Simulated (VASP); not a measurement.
A cell of Cr (bcc, AFM order) near equilibrium:

```xyz
2
Lattice="2.8573 0.0000 0.0000 0.0000 2.8573 0.0000 0.0000 0.0000 2.8573" Properties=species:S:1:pos:R:3 pbc="T T T"
Cr     0.0000     0.0000     0.0000
Cr     1.4287     1.4287     1.4287
```
Starting moments (μB, in the order of the record's atoms Cr Cr): 1.0 -1.0.

Computed with PBE GGA, VASP's PBE PAW potentials (set 64) (plane waves; VASP).

```
run               ΔE (meV/atom)   σxx   σyy   σzz  largest shear component, with its sign (GPa)  largest force (eV/Å)
----------------  -------------  ----  ----  ----  --------------------------------------------  --------------------
as it is                    0.0  1.25  1.25  1.25                                          0.00                 0.000
after one change            8.3  1.43  1.41  1.41                                          0.00                 0.447
```
Stress is in GPa, positive when the cell is compressed.

Question: Name the change that produced these shifts.
A. atom 2 (Cr) moved by 0.075 Å along x
B. atom 1 (Cr) moved by -0.150 Å along z
C. isotropic strain of +3.0 %
D. biaxial strain of +1.0 % in the xz plane

Answer: A, atom 2 (Cr) moved by 0.075 Å along x

The compound is Cr in the bcc, AFM order structure. The spin order is the one that the start imposed; others were not tried in this run.
